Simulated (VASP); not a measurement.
Consider the following.

```
CELL_PARAMETERS angstrom
      3.19853     0.00000     0.00000
      0.00000     3.19853     0.00000
      0.00000     0.00000     3.19853
ATOMIC_POSITIONS crystal
  Sc 0.50000 0.50000 0.50000
  Ru 0.00000 0.00000 0.00000
```

All values below come from LDA (Ceperley-Alder, Perdew-Zunger), VASP's LDA PAW potentials (set 64) (plane waves; VASP). Settings: 300 eV cut-off, 14×14×14 Γ-centred mesh, Fermi-Dirac smearing of 0.10 eV, potentials Sc_sv Ru_pv.

At this cut-off the stress carries a Pulay error, which pulls relaxed volumes low.

Q: Give the stress tensor in GPa (positive for a compressed cell).

A: 
```
-8.85   0.00   0.00
 0.00  -8.85   0.00
 0.00   0.00  -8.85
```
The pressure is its mean diagonal, -8.85 GPa.

The structure comes from a computed database's ScRu entry; how it stands against other phases isn't given here. The cell was not relaxed at this level. The electron count is odd and the run is not spin-polarised, which forces a metal.
